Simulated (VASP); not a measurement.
# Ti3Pb4O10 (PbTiO3 (001), PbO faces, 3 units) in VASP: single point with LDA

Aim: the single point of Ti3Pb4O10 (PbTiO3 (001), PbO faces, 3 units) with LDA.

Program: VASP 6.6.1. These are calculated values, not measurements. Logs are shortened: lines on timing, memory, paths and dates and some standing lists are left out, and cuts for length are marked.

## 1. The cell of the first run

The cell holds a slab with vacuum, 17 atoms: a = 3.930 Å, b = 3.930 Å, c = 29.790 Å, α = 90.00°, β = 90.00°, γ = 90.00°.

## 2. Single point, LDA

The input, INCAR:

```
SYSTEM = Ti3Pb4O10
ALGO = Normal ; DIPOL = 0.5 0.5 0.500
EDIFF = 1E-6 ; ENCUT = 520
GGA_COMPAT = .False. ; IDIPOL = 3
ISIF = 2 ; ISMEAR = 0
LASPH = .True. ; LCHARG = .True.
LDIPOL = .True. ; LELF = .True.
LREAL = .False. ; LVACPOTAV = .True.
LVHAR = .True. ; LWAVE = .False.
NBANDS = 90 ; NELM = 120
NELMDL = -8 ; PREC = Accurate
SIGMA = 0.01
```

The input, KPOINTS:

```
k-points
0
Gamma
  8 8 1
  0 0 0
```

The input, POSCAR:

```
Ti3Pb4O10
1.0
    3.9300000000      0.0000000000      0.0000000000
    0.0000000000      3.9300000000      0.0000000000
    0.0000000000      0.0000000000     29.7900000000
Pb O Ti
4 10 3
Direct
    0.0000000000      0.0000000000      0.3123636973
    0.0000000000      0.0000000000      0.4374517009
    0.0000000000      0.0000000000      0.5625483018
    0.0000000000      0.0000000000      0.6876363044
    0.5000000000      0.5000000000      0.3064308040
    0.0000000000      0.5000000000      0.3690639111
    0.5000000000      0.0000000000      0.3690639111
    0.5000000000      0.5000000000      0.4356173191
    0.0000000000      0.5000000000      0.5000000011
    0.5000000000      0.0000000000      0.5000000011
    0.5000000000      0.5000000000      0.5643826821
    0.0000000000      0.5000000000      0.6309360866
    0.5000000000      0.0000000000      0.6309360866
    0.5000000000      0.5000000000      0.6935691929
    0.5000000000      0.5000000000      0.3672964287
    0.5000000000      0.5000000000      0.5000000009
    0.5000000000      0.5000000000      0.6327035701
```

Potentials or basis: VASP PAW LDA potentials, release 64 (Pb_d, O, Ti_sv).

Command:

```console
> cat potpaw_LDA.64/Pb_d/POTCAR potpaw_LDA.64/O/POTCAR potpaw_LDA.64/Ti_sv/POTCAR > POTCAR
> mpirun -np 1 vasp_std > vasp.out
```

OUTCAR:

```text
SYSTEM = Ti3Pb4O10
   EDIFF = 1E-6
   ENCUT = 520
   ISIF = 2
   ISMEAR = 0
   LASPH = .True.
   LREAL = .False.
   NELM = 120
   NELMDL = -8
   PREC = Accurate

 ion  position               nearest neighbor table
   1  0.000  0.000  0.312-   6 2.59   7 2.59   6 2.59   7 2.59   5 2.78   5 2.78   5 2.78   5 2.78
                            15 3.22  15 3.22  15 3.22  15 3.22   2 3.73
   2  0.000  0.000  0.437-   9 2.71  10 2.71   9 2.71  10 2.71   8 2.78   8 2.78   8 2.78   8 2.78
                             7 2.83   6 2.83   7 2.83   6 2.83  16 3.35  16 3.35  16 3.35  16 3.35
   3  0.000  0.000  0.563-   9 2.71  10 2.71   9 2.71  10 2.71  11 2.78  11 2.78  11 2.78  11 2.78
                            12 2.83  13 2.83  13 2.83  12 2.83  16 3.35  16 3.35  16 3.35  16 3.35
   4  0.000  0.000  0.688-  12 2.59  13 2.59  12 2.59  13 2.59  14 2.78  14 2.78  14 2.78  14 2.78
                            17 3.22  17 3.22  17 3.22  17 3.22   3 3.73
   5  0.500  0.500  0.306-  15 1.81   1 2.78   1 2.78   1 2.78   1 2.78
   6  0.000  0.500  0.369-  15 1.97  15 1.97   1 2.59   1 2.59   2 2.83   2 2.83
   7  0.500  0.000  0.369-  15 1.97  15 1.97   1 2.59   1 2.59   2 2.83   2 2.83
   8  0.500  0.500  0.436-  16 1.92  15 2.04   2 2.78   2 2.78   2 2.78   2 2.78
   9  0.000  0.500  0.500-  16 1.97  16 1.97   2 2.71   2 2.71   3 2.71   3 2.71
  10  0.500  0.000  0.500-  16 1.97  16 1.97   2 2.71   2 2.71   3 2.71   3 2.71
  11  0.500  0.500  0.564-  16 1.92  17 2.04   3 2.78   3 2.78   3 2.78   3 2.78
  12  0.000  0.500  0.631-  17 1.97  17 1.97   4 2.59   4 2.59   3 2.83   3 2.83
  13  0.500  0.000  0.631-  17 1.97  17 1.97   4 2.59   4 2.59   3 2.83   3 2.83
  14  0.500  0.500  0.694-  17 1.81   4 2.78   4 2.78   4 2.78   4 2.78
  15  0.500  0.500  0.367-   5 1.81   6 1.97   7 1.97   7 1.97   6 1.97   8 2.04   1 3.22   1 3.22
                             1 3.22   1 3.22   2 3.48   2 3.48   2 3.48   2 3.48
  16  0.500  0.500  0.500-  11 1.92   8 1.92  10 1.97   9 1.97  10 1.97   9 1.97   2 3.35   2 3.35
                             2 3.35   2 3.35   3 3.35   3 3.35   3 3.35   3 3.35
  17  0.500  0.500  0.633-  14 1.81  13 1.97  12 1.97  13 1.97  12 1.97  11 2.04   4 3.22   4 3.22
                             4 3.22   4 3.22   3 3.48   3 3.48   3 3.48   3 3.48

  LATTYP: Found a simple tetragonal cell.
 ALAT       =     3.9300000000
 C/A-ratio  =     7.5801526718

  Lattice vectors:

 A1 = (   3.9300000000,   0.0000000000,   0.0000000000)
 A2 = (   0.0000000000,   3.9300000000,   0.0000000000)
 A3 = (   0.0000000000,   0.0000000000,  29.7900000000)

Analysis of symmetry for initial positions (statically):
=====================================================================
 Subroutine PRICEL returns:
 Original cell was already a primitive cell.

 Routine SETGRP: Setting up the symmetry group for a
 simple tetragonal supercell.

 Subroutine GETGRP returns: Found 16 space group operations
 (whereof 16 operations were pure point group operations)
 out of a pool of 16 trial point group operations.

The static configuration has the point symmetry D_4h.

Analysis of symmetry for dynamics (positions and initial velocities):
=====================================================================
[... 154 lines left out ...]
   LORBIT       =      0    0 simple, 1 ext, 2 COOP (PROOUT), +10 PAW based schemes
   GGA     = CA    functional components
   LHFCALC =     F    Hartree Fock is set to
   AEXX    =    0.0000 exact exchange contribution
   IVDW    =     0    specifies the selected vdW correction
   LEPSILON=     F    determine dielectric tensor
   LRPA    =     F    only Hartree local field effects (RPA)
 non-spin polarized calculation
 Gauss-broadening in eV      SIGMA  =   0.01
  energy-cutoff  :      520.00
  volume of cell :      460.10
 maximum number of plane-waves:     12426
 NGX is ok and might be reduce to    30
   NGX = 15   NGY = 15   NGZ =111

 dipolmoment           0.000000      0.000000      0.000000 electrons x Angstroem

 number of electron     151.9999977 magnetization

 dipolmoment           0.000000      0.000000     -0.000000 electrons x Angstroem

 Free energy of the ion-electron system (eV)
  ---------------------------------------------------
  ext. energy  EPLUGINS =         0.00000000
  ---------------------------------------------------
  free energy    TOTEN  =      -136.50538995 eV

  energy without entropy =     -136.50538995  energy(sigma->0) =     -136.50538995

 E-fermi :   0.2546     XC(G=0):  -6.0188

 val. band max:        0.1343507628   @ k =   0.5000   0.0000   0.0000
 cond. band min:       1.6763702586   @ k =   0.0000   0.0000   0.0000
 fundamental gap:      1.5420194958
 Fermi energy:         0.2546245483

 k-point     1 :       0.0000    0.0000    0.0000
  band No.  band energies     occupation
      1     -55.8376      2.00000
      2     -55.7503      2.00000
      3     -55.7503      2.00000
      4     -32.5199      2.00000
      5     -32.5199      2.00000
      6     -32.5053      2.00000
[... 1354 lines left out ...]
     87       5.0815      0.00000
     88       5.1416      0.00000
 [bands above 88 left out]

------------------------ aborting loop because EDIFF is reached ----------------------------------------

  FORCE on cell =-STRESS in cart. coord.  units (eV):
  Direction    XX          YY          ZZ          XY          YZ          ZX
  --------------------------------------------------------------------------------------
  -------------------------------------------------------------------------------------
  Total       -6.0848021     -6.0848021      1.1263588      0.0000000      0.0000000      0.0000000
  in kB      -21.1885596    -21.1885596      3.9222182      0.0000000      0.0000000      0.0000000
  external PRESSURE =     -12.8183003 kB  Pullay stress =       0.0000000 kB

 VOLUME and BASIS-vectors are now :
 -----------------------------------------------------------------------------
  energy-cutoff  :      520.00
  volume of cell :      460.10
      direct lattice vectors                 reciprocal lattice vectors
     3.930000000  0.000000000  0.000000000     0.254452926  0.000000000  0.000000000
     0.000000000  3.930000000  0.000000000     0.000000000  0.254452926  0.000000000
     0.000000000  0.000000000 29.790000000     0.000000000  0.000000000  0.033568312

 POSITION                                       TOTAL-FORCE (eV/Angst)
 -----------------------------------------------------------------------------------
      0.00000      0.00000      9.30531        -0.000000     -0.000000     -0.047728
      0.00000      0.00000     13.03169        -0.000000      0.000000     -0.007439
      0.00000      0.00000     16.75831        -0.000000      0.000000      0.007439
      0.00000      0.00000     20.48469        -0.000000     -0.000000      0.047728
      1.96500      1.96500      9.12857        -0.000000     -0.000000     -0.160226
      0.00000      1.96500     10.99441        -0.000000      0.000000      0.005739
[... 9 lines left out ...]
      1.96500      1.96500     14.89500        -0.000000      0.000000      0.000000
      1.96500      1.96500     18.84824        -0.000000      0.000000     -0.137675
 -----------------------------------------------------------------------------------
    total drift:                                0.000000      0.000000      0.000035

  FREE ENERGIE OF THE ION-ELECTRON SYSTEM (eV)
  ---------------------------------------------------
  free  energy   TOTEN  =      -136.5053899478 eV

  energy  without entropy=     -136.5053899478  energy(sigma->0) =     -136.50538995

 vacuum level on the upper side and lower side of the slab         5.402         5.402
```

stdout:

```text
POSCAR found type information on POSCAR PbO Ti
 POSCAR found :  3 types and      17 ions
 scaLAPACK will be used
 -----------------------------------------------------------------------------
|                                                                             |
[... 27 lines left out ...]
|     field-free region was found. Please increase the size of  your cell     |
|     in the dimension of the dipole correction to obtain accurate            |
|     workfunction values.                                                    |
|                                                                             |
 -----------------------------------------------------------------------------
```

Wall time 16 min (1 thread of Intel Xeon 6975P-C (Granite Rapids), shared host); peak memory 0.67 GiB.

Results:

| Quantity | Value |
| --- | --- |
| Free energy | -136.5054 eV |
| Largest force | 0.160 eV/Å |
| Band gap on the k mesh | 1.54 eV, indirect (least direct gap 1.89 eV) |

Forces in eV/Å, atoms in the order of the input:
```
Pb   0.000  0.000 -0.048
Pb   0.000  0.000 -0.007
Pb   0.000  0.000  0.007
Pb   0.000  0.000  0.048
O    0.000  0.000 -0.160
O    0.000  0.000  0.006
O    0.000  0.000  0.006
O    0.000  0.000 -0.042
O    0.000  0.000  0.000
O    0.000  0.000  0.000
O    0.000  0.000  0.042
O    0.000  0.000 -0.006
O    0.000  0.000 -0.006
O    0.000  0.000  0.160
Ti   0.000  0.000  0.138
Ti   0.000  0.000  0.000
Ti   0.000  0.000 -0.138
```

Caveat: spin-orbit coupling is left out, which moves the levels of the heavy elements.
